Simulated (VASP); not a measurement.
Al32BCl3O48: single point with PBE+D3(BJ)

Slab: Al32BCl3O48, a slab with vacuum.

```
Al O B Cl
1.0
     9.51800    0.00000    0.00000
    -4.75900    8.24283    0.00000
     0.00000    0.00000   23.67151
Al O B Cl
32 48 1 3
Cartesian
  0.0000 0.0000 4.6652
  2.3795 1.3738 8.9955
  2.3795 1.3738 6.3412
  0.0000 2.7476 10.6715
  0.0000 0.0000 8.5063
  2.3795 1.3738 2.5000
  0.0000 2.7476 4.1760
  0.0000 2.7476 6.8303
  -2.3795 4.1214 4.6652
  0.0000 5.4952 8.9955
  0.0000 5.4952 6.3412
  -2.3795 6.8690 10.6715
  -2.3795 4.1214 8.5063
  0.0000 5.4952 2.5000
  -2.3795 6.8690 4.1760
  -2.3795 6.8690 6.8303
  4.7590 0.0000 4.6652
  7.1385 1.3738 8.9955
  7.1385 1.3738 6.3412
  4.7590 2.7476 10.6715
  4.7590 0.0000 8.5063
  7.1385 1.3738 2.5000
  4.7590 2.7476 4.1760
  4.7590 2.7476 6.8303
  2.3795 4.1214 4.6652
  4.7590 5.4952 8.9955
  4.7590 5.4952 6.3412
  2.3795 6.8690 10.6715
  2.3795 4.1214 8.5063
  4.7590 5.4952 2.5000
  2.3795 6.8690 4.1760
  2.3795 6.8690 6.8303
  1.4574 0.0000 3.3380
  -0.7287 1.2621 3.3380
  1.6508 2.8593 3.3380
  3.8369 1.3738 7.6683
  1.6508 2.6359 7.6683
  1.6508 0.1117 7.6683
  3.3016 0.0000 9.8335
  -1.6508 2.8593 9.8335
  0.7287 1.2621 9.8335
  -1.4574 2.7476 5.5032
  0.7287 1.4855 5.5032
  0.7287 4.0098 5.5032
  -0.9221 4.1214 3.3380
  -3.1082 5.3836 3.3380
  -0.7287 6.9807 3.3380
  1.4574 5.4952 7.6683
  -0.7287 6.7574 7.6683
  -0.7287 4.2331 7.6683
  0.9221 4.1214 9.8335
  -4.0303 6.9807 9.8335
  -1.6508 5.3836 9.8335
  -3.8369 6.8690 5.5032
  -1.6508 5.6069 5.5032
  -1.6508 8.1312 5.5032
  6.2164 0.0000 3.3380
  4.0303 1.2621 3.3380
  6.4098 2.8593 3.3380
  8.5959 1.3738 7.6683
  6.4098 2.6359 7.6683
  6.4098 0.1117 7.6683
  8.0606 0.0000 9.8335
  3.1082 2.8593 9.8335
  5.4877 1.2621 9.8335
  3.3016 2.7476 5.5032
  5.4877 1.4855 5.5032
  5.4877 4.0098 5.5032
  3.8369 4.1214 3.3380
  1.6508 5.3836 3.3380
  4.0303 6.9807 3.3380
  6.2164 5.4952 7.6683
  4.0303 6.7574 7.6683
  4.0303 4.2331 7.6683
  5.6811 4.1214 9.8335
  0.7287 6.9807 9.8335
  3.1082 5.3836 9.8335
  0.9221 6.8690 5.5032
  3.1082 5.6069 5.5032
  3.1082 8.1312 5.5032
  3.1082 5.3836 11.8135
  4.0289 3.9266 11.8135
  3.9096 6.9094 11.8135
  1.3861 5.3146 11.8122
```

The cell was built by a generator and needn't be a form met in nature.

| Quantity | Value |
| --- | --- |
| Program | VASP 6.6.1 |
| Task | single point |
| Functional | PBE |
| Dispersion | D3(BJ) |
| Potentials or basis | VASP PAW PBE potentials, release 64 (Al, O, B, Cl) |
| Cutoff | 400 eV |
| k mesh | 1 × 1 × 1 |
| Occupations | gaussian, width 0.05 eV |
| Spin | no spin polarisation |

| Property | Result |
| --- | --- |
| Largest force | 15.436 eV/Å |
| Band gap on the k mesh | 0.17 eV, direct |
| Dispersion energy per atom | -0.182 eV |

Forces on the atoms (eV/Å):
```
Al    0.004   0.013  -2.041
Al    0.304   0.392   0.601
Al    0.036   0.046  -0.053
Al   -0.372  -0.516  -6.586
Al   -0.349   0.179   1.835
Al   -0.001  -0.001   6.547
Al   -0.007  -0.006  -0.769
Al    0.015  -0.066   0.040
Al    0.004  -0.008  -2.019
Al   -0.164   0.460   0.204
Al   -0.067   0.026  -0.122
Al    0.472  -0.001  -6.609
Al   -0.527  -0.014   2.024
Al   -0.002  -0.001   6.549
Al    0.004   0.000  -0.772
Al    0.035  -0.061   0.043
Al    0.000   0.016  -2.017
Al   -0.098  -0.252   0.685
Al   -0.034   0.017   0.005
Al    4.377  -6.881 -13.105
Al    0.298  -0.123   2.137
Al    0.002   0.004   6.548
Al    0.003  -0.007  -0.764
Al    0.034  -0.046   0.144
Al    0.001  -0.016  -2.040
Al    1.143  -0.486  -0.347
Al    0.067  -0.059  -0.113
Al   -6.114   4.530 -11.265
Al   -0.009  -0.969   1.318
Al    0.003   0.001   6.552
Al   -0.003   0.009  -0.786
Al   -0.093   0.154  -0.018
O     1.896   0.601  -1.451
O    -1.471   1.340  -1.451
O    -0.427  -1.942  -1.448
O     0.056  -0.198  -0.179
O    -0.122   0.132  -0.231
O    -0.225  -0.029  -0.020
O    -2.078  -0.688   1.536
O     1.715  -1.277   1.538
O     0.327   1.950   1.557
O    -0.087   0.154   0.091
O    -0.063  -0.171   0.102
O     0.166   0.050   0.135
O     1.899   0.604  -1.455
O    -1.472   1.343  -1.452
O    -0.424  -1.946  -1.448
O     0.305  -0.223   0.105
O    -0.056   0.085  -0.183
O    -0.147   0.013  -0.026
O    -1.946  -1.073   0.235
O     1.722  -1.335   0.989
O     0.522   1.977   1.570
O    -0.125   0.147   0.130
O    -0.065  -0.163   0.106
O     0.148   0.015   0.115
O     1.895   0.597  -1.449
O    -1.470   1.343  -1.454
O    -0.427  -1.946  -1.453
O     0.214  -0.007  -0.188
O     0.142   0.107  -0.199
O    -0.102  -0.058  -0.229
O    -1.800   0.052   0.260
O     0.424  -1.722  -0.107
O     0.447   1.954   1.537
O    -0.101   0.151   0.112
O    -0.077  -0.157   0.083
O     0.152   0.028   0.120
O     1.894   0.604  -1.450
O    -1.466   1.343  -1.446
O    -0.429  -1.946  -1.449
O     0.104   0.053  -0.191
O     0.018  -0.042   0.149
O    -0.282   0.204  -0.025
O    -1.210  -0.153   0.397
O     1.150  -1.118   0.668
O     0.514   1.528   1.179
O    -0.091   0.102   0.138
O    -0.065  -0.138   0.153
O     0.189  -0.008   0.124
B     0.350  -2.476  -1.450
Cl   -2.747   5.136  11.071
Cl    4.919   1.186   6.256
Cl   -1.153  -0.318   4.171
```

Levels at points of the mesh, in eV from the valence-band top:
```tsv
k point	band 202	band 203	band 204	band 205	band 206	band 207
(0.00, 0.00, 0.00)	-0.05	0.00	0.00	0.17	0.43	0.51
```

Wall time 2.9 min on 1 × NVIDIA H100 80GB with 1 thread of AMD EPYC 7R13 Processor (Zen 3) (shared host), peak memory 1.9 GiB.
